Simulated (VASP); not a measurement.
Calculation: PBEsol GGA, VASP's PBE PAW potentials (set 64) (plane waves; VASP).

A VASP calculation is set up with these files.

**INCAR**
```
SYSTEM  =  TaS2
PREC  =  Accurate; ENCUT  =  400; LREAL  =  .FALSE.
LASPH  =  .TRUE.
EDIFF  =  1E-6; NELM  =  100; ALGO  =  Normal
LMAXMIX  =  6
ISMEAR  =  0; SIGMA  =  0.05
GGA  =  PS
IBRION  =  2; NSW  =  60; ISIF  =  3
EDIFFG  =  -0.01
LWAVE  =  .FALSE.; LCHARG  =  .FALSE.
```

### POSCAR
```
TaS2
1
    3.5917930000     0.0000000000     0.0000000000
   -1.7958960000     3.1105840000     0.0000000000
    0.0000000000     0.0000000000     5.7943070000
Ta S
1 2
Direct
  0.0000000000   0.0000000000   0.0000000000
  0.3333330000   0.6666670000   0.2520000000
  0.6666670000   0.3333330000   0.7480000000
```

**KPOINTS**
```
Automatic mesh
0
gamma
  8 8 4
```

POTCAR, in this order: Ta_pv S (PBE.64 set). Program: vasp_std.

The resulting files:

### OUTCAR
```
 ion  position               nearest neighbor table
   1  0.000  0.000  0.000-   2 2.54   3 2.54   2 2.54   3 2.54   3 2.54   2 2.54
   2  0.333  0.667  0.252-   1 2.54   1 2.54   1 2.54
   3  0.667  0.333  0.748-   1 2.54   1 2.54   1 2.54
  LATTYP: Found a hexagonal cell.
 ALAT       =     3.5917930000
 C/A-ratio  =     1.6132073870
 Subroutine PRICEL returns:
 Original cell was already a primitive cell.
 Subroutine GETGRP returns: Found 12 space group operations
The static configuration has the point symmetry D_3d.
The dynamic configuration has the point symmetry D_3d.
 Subroutine INISYM returns: Found 12 space group operations
 Subroutine IBZKPT returns following result:
 Found     35 irreducible k-points:

 Following reciprocal coordinates:
            Coordinates               Weight
  0.000000  0.000000  0.000000      1.000000
  0.125000 -0.000000  0.000000      6.000000
  0.250000 -0.000000  0.000000      6.000000
  0.375000 -0.000000  0.000000      6.000000
  0.500000 -0.000000  0.000000      3.000000
  0.125000  0.125000  0.000000      6.000000
  0.250000  0.125000  0.000000     12.000000
  0.375000  0.125000  0.000000     12.000000
  0.250000  0.250000  0.000000      6.000000
  0.375000  0.250000  0.000000      6.000000
  0.000000  0.000000  0.250000      2.000000
  0.125000 -0.000000  0.250000      6.000000
  0.000000  0.125000  0.250000      6.000000
  0.250000 -0.000000  0.250000      6.000000
  0.000000  0.250000  0.250000      6.000000
  0.375000 -0.000000  0.250000      6.000000
  0.000000  0.375000  0.250000      6.000000
  0.500000 -0.000000  0.250000      6.000000
  0.125000  0.125000  0.250000     12.000000
  0.250000  0.125000  0.250000     12.000000
 -0.125000  0.375000  0.250000     12.000000
  0.375000  0.125000  0.250000     12.000000
 -0.125000  0.500000  0.250000     12.000000
  0.250000  0.250000  0.250000     12.000000
  0.375000  0.250000  0.250000     12.000000
  0.000000  0.000000  0.500000      1.000000
  0.125000 -0.000000  0.500000      6.000000
  0.250000 -0.000000  0.500000      6.000000
  0.375000 -0.000000  0.500000      6.000000
  0.500000 -0.000000  0.500000      3.000000
  0.125000  0.125000  0.500000      6.000000
  0.250000  0.125000  0.500000     12.000000
  0.375000  0.125000  0.500000     12.000000
  0.250000  0.250000  0.500000      6.000000
  0.375000  0.250000  0.500000      6.000000
   k-points           NKPTS =     35   k-points in BZ     NKDIM =     35   number of bands    NBANDS=     15
   number of dos      NEDOS =    301   number of ions     NIONS =      3
   total plane-waves  NPLWV =  23040
   dimension x,y,z NGX =    24 NGY =   24 NGZ =   40
   dimension x,y,z NGXF=    48 NGYF=   48 NGZF=   80
   ions per type =               1   2
   PREC   = accura    normal or accurate (medium, high low for compatibility)
   ISTART =      0    job   : 0-new  1-cont  2-samecut
   ICHARG =      2    charge: 1-file 2-atom 10-const
   ISPIN  =      1    spin polarized calculation?
   LNONCOLLINEAR =      F non collinear calculations
   LSORBIT =      F    spin-orbit coupling
   INIWAV =      1    electr: 0-lowe 1-rand  2-diag
   ENCUT  =  400.0 eV  29.40 Ry    5.42 a.u.   5.86  5.86  9.45*2*pi/ulx,y,z
   NELM   =    100;   NELMIN=  2; NELMDL= -5     # of ELM steps
   EDIFF  = 0.1E-05   stopping-criterion for ELM
   LREAL  =      F    real-space projection
   NLSPLINE    = F    spline interpolate recip. space projectors
   LMAXMIX     =    6 max onsite mixed and CHGCAR
   VOSKOWN=      0    Vosko Wilk Nusair interpolation
   EDIFFG = -.1E-01   stopping-criterion for IOM
   NSW    =     60    number of steps for IOM
...
```

OSZICAR:
```
...
DAV:   2    -0.245639956460E+02    0.18479E-03   -0.10801E-03  1408   0.185E-01    0.485E-02
DAV:   3    -0.245639695977E+02    0.26048E-04   -0.11304E-04  1330   0.804E-02    0.209E-02
DAV:   4    -0.245639605855E+02    0.90121E-05   -0.22561E-05  1337   0.340E-02    0.110E-02
DAV:   5    -0.245639601423E+02    0.44323E-06   -0.24222E-06   786   0.102E-02
   7 F= -.24563960E+02 E0= -.24561777E+02  d E =-.133825E+00
       N       E                     dE             d eps       ncg     rms          rms(c)
DAV:   1    -0.245822285836E+02   -0.18268E-01   -0.65989E-01  1141   0.843E+00    0.137E+00
DAV:   2    -0.245671788059E+02    0.15050E-01   -0.26542E-02  1120   0.150E+00    0.521E-01
DAV:   3    -0.245627211541E+02    0.44577E-02   -0.12604E-02  1274   0.913E-01    0.147E-01
DAV:   4    -0.245627131906E+02    0.79635E-05   -0.41094E-04  1428   0.170E-01    0.746E-02
DAV:   5    -0.245627062534E+02    0.69372E-05   -0.94430E-05  1330   0.626E-02    0.438E-02
DAV:   6    -0.245627120750E+02   -0.58216E-05   -0.18792E-05  1267   0.370E-02    0.138E-02
DAV:   7    -0.245627123015E+02   -0.22646E-06   -0.17807E-06   798   0.100E-02
   8 F= -.24562712E+02 E0= -.24560625E+02  d E =0.124784E-02
       N       E                     dE             d eps       ncg     rms          rms(c)
DAV:   1    -0.245722441530E+02   -0.95321E-02   -0.25607E-01  1134   0.528E+00    0.845E-01
DAV:   2    -0.245664393833E+02    0.58048E-02   -0.10201E-02  1120   0.930E-01    0.322E-01
DAV:   3    -0.245647192122E+02    0.17202E-02   -0.49099E-03  1281   0.564E-01    0.878E-02
DAV:   4    -0.245647055378E+02    0.13674E-04   -0.16783E-04  1421   0.107E-01    0.456E-02
DAV:   5    -0.245646962365E+02    0.93013E-05   -0.34248E-05  1302   0.378E-02    0.274E-02
DAV:   6    -0.245646930050E+02    0.32314E-05   -0.68713E-06  1267   0.219E-02    0.884E-03
DAV:   7    -0.245646926638E+02    0.34124E-06   -0.67484E-07   560   0.667E-03
   9 F= -.24564693E+02 E0= -.24562543E+02  d E =-.732521E-03
       N       E                     dE             d eps       ncg     rms          rms(c)
DAV:   1    -0.245651536816E+02   -0.46068E-03   -0.15960E-02  1064   0.941E-01    0.109E-01
DAV:   2    -0.245648899165E+02    0.26377E-03   -0.19340E-03  1344   0.304E-01    0.699E-02
DAV:   3    -0.245648540264E+02    0.35890E-04   -0.10422E-04  1327   0.654E-02    0.264E-02
DAV:   4    -0.245648393915E+02    0.14635E-04   -0.50619E-05  1309   0.412E-02    0.103E-02
DAV:   5    -0.245648394985E+02   -0.10697E-06   -0.28981E-06  1051   0.121E-02
  10 F= -.24564839E+02 E0= -.24562680E+02  d E =-.146835E-03
       N       E                     dE             d eps       ncg     rms          rms(c)
DAV:   1    -0.245663920137E+02   -0.15526E-02   -0.72753E-02  1050   0.201E+00    0.234E-01
DAV:   2    -0.245651940838E+02    0.11979E-02   -0.86354E-03  1337   0.643E-01    0.149E-01
DAV:   3    -0.245650318397E+02    0.16224E-03   -0.46510E-04  1342   0.139E-01    0.561E-02
DAV:   4    -0.245649656752E+02    0.66164E-04   -0.22346E-04  1316   0.870E-02    0.219E-02
DAV:   5    -0.245649654164E+02    0.25877E-06   -0.14200E-05  1281   0.265E-02    0.125E-02
DAV:   6    -0.245649663929E+02   -0.97647E-06   -0.30280E-06  1037   0.116E-02
  11 F= -.24564966E+02 E0= -.24562787E+02  d E =-.273729E-03
       N       E                     dE             d eps       ncg     rms          rms(c)
DAV:   1    -0.245650832034E+02   -0.11779E-03   -0.56482E-03  1064   0.485E-01    0.600E-02
DAV:   2    -0.245650563246E+02    0.26879E-04   -0.45606E-04  1106   0.146E-01    0.313E-02
DAV:   3    -0.245650522626E+02    0.40620E-05   -0.16747E-05  1400   0.304E-02    0.150E-02
DAV:   4    -0.245650500552E+02    0.22074E-05   -0.92652E-06  1281   0.170E-02    0.484E-03
DAV:   5    -0.245650500803E+02   -0.25090E-07   -0.68091E-07   560   0.613E-03
  12 F= -.24565050E+02 E0= -.24562871E+02  d E =-.836874E-04
       N       E                     dE             d eps       ncg     rms          rms(c)
DAV:   1    -0.245654670292E+02   -0.41697E-03   -0.51446E-02  1050   0.146E+00    0.181E-01
DAV:   2    -0.245652297456E+02    0.23728E-03   -0.40724E-03  1092   0.439E-01    0.943E-02
DAV:   3    -0.245651932966E+02    0.36449E-04   -0.15088E-04  1400   0.915E-02    0.449E-02
DAV:   4    -0.245651739776E+02    0.19319E-04   -0.85045E-05  1281   0.515E-02    0.144E-02
DAV:   5    -0.245651737061E+02    0.27148E-06   -0.68059E-06  1253   0.184E-02
  13 F= -.24565174E+02 E0= -.24562997E+02  d E =-.207313E-03
       N       E                     dE             d eps       ncg     rms          rms(c)
DAV:   1    -0.245653605489E+02   -0.18657E-03   -0.66053E-03  1050   0.666E-01    0.676E-02
DAV:   2    -0.245652865942E+02    0.73955E-04   -0.46502E-04  1071   0.172E-01    0.421E-02
DAV:   3    -0.245652707009E+02    0.15893E-04   -0.31032E-05  1358   0.395E-02    0.173E-02
DAV:   4    -0.245652653737E+02    0.53272E-05   -0.18045E-05  1232   0.315E-02    0.859E-03
DAV:   5    -0.245652660566E+02   -0.68290E-06   -0.56488E-07   602   0.698E-03
  14 F= -.24565266E+02 E0= -.24563095E+02  d E =-.923505E-04
       N       E                     dE             d eps       ncg     rms          rms(c)
DAV:   1    -0.245663482302E+02   -0.10829E-02   -0.58681E-02  1050   0.199E+00    0.206E-01
DAV:   2    -0.245656771717E+02    0.67106E-03   -0.41884E-03  1057   0.515E-01    0.126E-01
DAV:   3    -0.245655350944E+02    0.14208E-03   -0.28671E-04  1358   0.120E-01    0.490E-02
DAV:   4    -0.245654869667E+02    0.48128E-04   -0.15419E-04  1239   0.927E-02    0.247E-02
DAV:   5    -0.245654893123E+02   -0.23455E-05   -0.56827E-06  1386   0.207E-02    0.111E-02
DAV:   6    -0.245654901602E+02   -0.84790E-06   -0.11288E-06   665   0.703E-03
  15 F= -.24565490E+02 E0= -.24563338E+02  d E =-.316454E-03
       N       E                     dE             d eps       ncg     rms          rms(c)
DAV:   1    -0.245691133672E+02   -0.36241E-02   -0.23484E-01  1050   0.399E+00    0.411E-01
DAV:   2    -0.245664349331E+02    0.26784E-02   -0.16768E-02  1057   0.103E+00    0.252E-01
DAV:   3    -0.245658693455E+02    0.56559E-03   -0.11497E-03  1358   0.241E-01    0.964E-02
DAV:   4    -0.245656782767E+02    0.19107E-03   -0.59849E-04  1232   0.183E-01    0.495E-02
DAV:   5    -0.245656838595E+02   -0.55828E-05   -0.23188E-05  1437   0.418E-02    0.218E-02
DAV:   6    -0.245656854038E+02   -0.15443E-05   -0.48346E-06  1183   0.138E-02    0.649E-03
DAV:   7    -0.245656855077E+02   -0.10387E-06   -0.14023E-06   672   0.897E-03
  16 F= -.24565686E+02 E0= -.24563572E+02  d E =-.511802E-03
       N       E                     dE             d eps       ncg     rms          rms(c)
DAV:   1    -0.245657212470E+02   -0.35843E-04   -0.24379E-03  1050   0.410E-01    0.424E-02
DAV:   2    -0.245656930442E+02    0.28203E-04   -0.17434E-04  1064   0.105E-01    0.250E-02
DAV:   3    -0.245656870684E+02    0.59758E-05   -0.12006E-05  1351   0.245E-02    0.951E-03
DAV:   4    -0.245656852457E+02    0.18227E-05   -0.63740E-06  1176   0.189E-02    0.513E-03
DAV:   5    -0.245656856373E+02   -0.39156E-06   -0.20513E-07   567   0.419E-03
  17 F= -.24565686E+02 E0= -.24563576E+02  d E =-.511931E-03
       N       E                     dE             d eps       ncg     rms          rms(c)
DAV:   1    -0.245657156418E+02   -0.30396E-04   -0.97476E-03  1050   0.604E-01    0.735E-02
DAV:   2    -0.245657075565E+02    0.80853E-05   -0.63793E-04  1120   0.177E-01    0.386E-02
DAV:   3    -0.245657029729E+02    0.45836E-05   -0.20605E-05  1449   0.319E-02    0.203E-02
DAV:   4    -0.245657002352E+02    0.27377E-05   -0.14963E-05  1120   0.220E-02    0.653E-03
DAV:   5    -0.245657003534E+02   -0.11818E-06   -0.95918E-07   546   0.702E-03
  18 F= -.24565700E+02 E0= -.24563597E+02  d E =-.147161E-04
```

OUTCAR:
```
------------------------ aborting loop because EDIFF is reached ----------------------------------------
  FORCE on cell =-STRESS in cart. coord.  units (eV):
  Direction    XX          YY          ZZ          XY          YZ          ZX
  --------------------------------------------------------------------------------------
  Total        0.0056093      0.0056093     -0.0134975      0.0000000      0.0000000     -0.0000000
  in kB        0.1600164      0.1600164     -0.3850404      0.0000000      0.0000000     -0.0000000
  external PRESSURE =      -0.0216692 kB  Pullay stress =       0.0000000 kB
  volume of cell :       56.16
      direct lattice vectors                 reciprocal lattice vectors
     3.313442818 -0.000000043 -0.000000000     0.301800895  0.174244781 -0.000000000
    -1.656720985  2.869525689  0.000000000     0.000000004  0.348489652  0.000000000
     0.000000000 -0.000000000  5.906994206     0.000000000 -0.000000000  0.169290838
  FREE ENERGIE OF THE ION-ELECTRON SYSTEM (eV)
  ---------------------------------------------------
  free  energy   TOTEN  =       -24.5657003534 eV

  energy  without entropy=      -24.5614936248  energy(sigma->0) =      -24.56359699

 reached required accuracy - stopping structural energy minimisation
```
(Selected blocks of OUTCAR.)

File CONTCAR:
```
TaS2
   1.00000000000000
     3.3134428181877853   -0.0000000427682494   -0.0000000000000001
    -1.6567209848803659    2.8695256889811747    0.0000000000000001
     0.0000000000000001   -0.0000000000000001    5.9069942064749315
  Ta              S
     1     2
Direct
     0.0000000000000000    0.0000000000000000    0.0000000000000000
     0.3333330000000032    0.6666669999999968    0.2617262027103606
     0.6666669999999968    0.3333330000000032    0.7382737972896392
```

Energy and stress use the plane-wave basis of the starting cell. Without a dispersion term in the relaxation, distances and binding between the weakly bound layers, chains or molecules are unreliable, and so is what depends on them.

The structure was generated: TaS2 was put into the CdI2 type (P-3m1), which need not be its known phase. This run relaxes it. Symmetry was kept, so distortions that lower it aren't found. The electron count is odd and the run is not spin-polarised, which forces a metal.
